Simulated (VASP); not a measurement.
OSZICAR of a VASP run on MnSb (NiAs type):

**OSZICAR**
```
       N       E                     dE             d eps       ncg     rms          rms(c)
DAV:   1     0.295308890382E+03    0.29531E+03   -0.18488E+04  6368   0.140E+03
DAV:   2    -0.265267696149E+02   -0.32184E+03   -0.31208E+03  5676   0.392E+02
DAV:   3    -0.439455561889E+02   -0.17419E+02   -0.16877E+02  7009   0.972E+01
DAV:   4    -0.443537421720E+02   -0.40819E+00   -0.40628E+00  6302   0.145E+01
DAV:   5    -0.443622009575E+02   -0.84588E-02   -0.84467E-02  6840   0.245E+00    0.226E+01
DAV:   6    -0.377459065605E+02    0.66163E+01   -0.93764E+01  6227   0.892E+01    0.301E+01
DAV:   7    -0.227051405960E+02    0.15041E+02   -0.32499E+01  5787   0.627E+01    0.962E+00
DAV:   8    -0.264792639529E+02   -0.37741E+01   -0.39826E+00  5662   0.133E+01    0.355E+00
DAV:   9    -0.265907781831E+02   -0.11151E+00   -0.33640E-01  6882   0.472E+00    0.195E+00
DAV:  10    -0.266169846809E+02   -0.26206E-01   -0.12940E-01  6354   0.261E+00    0.115E+00
DAV:  11    -0.266147901995E+02    0.21945E-02   -0.15253E-02  5907   0.971E-01    0.726E-01
DAV:  12    -0.266172917169E+02   -0.25015E-02   -0.70370E-03  6335   0.885E-01    0.275E-01
DAV:  13    -0.266178796318E+02   -0.58791E-03   -0.23550E-03  5919   0.313E-01    0.175E-01
DAV:  14    -0.266179360417E+02   -0.56410E-04   -0.46445E-04  6128   0.178E-01    0.927E-02
DAV:  15    -0.266178497773E+02    0.86264E-04   -0.18033E-04  6080   0.117E-01    0.289E-02
DAV:  16    -0.266178599644E+02   -0.10187E-04   -0.18455E-05  5765   0.379E-02    0.138E-02
DAV:  17    -0.266178662070E+02   -0.62426E-05   -0.22289E-06  5970   0.119E-02    0.695E-03
DAV:  18    -0.266178726488E+02   -0.64418E-05   -0.34288E-07  4844   0.535E-03    0.408E-03
DAV:  19    -0.266178776391E+02   -0.49903E-05   -0.30762E-07  4760   0.522E-03    0.116E-03
DAV:  20    -0.266178805976E+02   -0.29585E-05   -0.54507E-08  3366   0.187E-03    0.628E-04
DAV:  21    -0.266178807583E+02   -0.16067E-06   -0.10014E-08  2855   0.824E-04    0.542E-04
DAV:  22    -0.266178806396E+02    0.11863E-06   -0.23837E-09  2847   0.466E-04    0.283E-04
DAV:  23    -0.266178805201E+02    0.11952E-06   -0.54322E-10  2839   0.208E-04    0.148E-04
DAV:  24    -0.266178804202E+02    0.99883E-07   -0.36180E-10  2838   0.184E-04
   1 F= -.26617880E+02 E0= -.26617880E+02  d E =0.000000E+00  mag=     6.7790
       N       E                     dE             ncg
```

Q: Which electronic solver shows in the log?

A: It is blocked Davidson (ALGO = Normal, or the opening steps of other solvers). The INCAR had ALGO = Normal.

Q: How was spin treated?

A: Collinear spin (ISPIN = 2): the summary line carries one mag value, 6.78 μB in the cell.

Q: Can the final energy be trusted as converged?

A: The run converged. It stopped with EDIFF = 1E-7, NELM = 100 (MS2 meta-GGA, plane waves, VASP's PBE PAW potentials (set 64)).

The compound is MnSb in the NiAs type structure. It was relaxed first, which changed the volume by -7 %.
